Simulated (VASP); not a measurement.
Here is the system:

```yaml
crystal:
  lattice:
    - [0.00000, 3.89678, 3.89678]
    - [3.89678, 0.00000, 3.89678]
    - [3.89678, 3.89678, 0.00000]
  atoms:
    - { symbol: Cs, position: [0.00000, 0.00000, 0.00000] }
    - { symbol: I, position: [0.50000, 0.50000, 0.50000] }
```

All values below come from r2SCAN meta-GGA, VASP's PBE PAW potentials (set 64) (plane waves; VASP 6.6.1). Run with 530 eV cut-off, 5×5×5 Γ-centred mesh, Gaussian smearing of 0.050 eV, potentials Cs_sv I.

Give the elastic stiffness tensor with the ions relaxed (GPa, in the frame of the cell).

```csv
,xx,yy,zz,yz,xz,xy
xx,24.1,2.3,2.3,0.0,0.0,0.0
yy,2.3,24.1,2.3,0.0,0.0,0.0
zz,2.3,2.3,24.1,0.0,0.0,0.0
yz,0.0,0.0,0.0,2.2,0.0,0.0
xz,0.0,0.0,0.0,0.0,2.2,0.0
xy,0.0,0.0,0.0,0.0,0.0,2.2
```

Predict the Hill bulk modulus, Hill shear modulus, Young's modulus, Poisson's ratio.

| Property | Result |
|---|---|
| Hill bulk modulus | 9.6 GPa |
| Hill shear modulus | 4.5 GPa |
| Young's modulus | 11.6 GPa |
| Poisson's ratio | 0.299 |

The structure comes from a computed database's CsI entry in the rock-salt structure (Fm-3m). CsI ordinarily crystallises in the CsCl structure (Pm-3m), so these values aren't those of the usual phase. It was relaxed first.
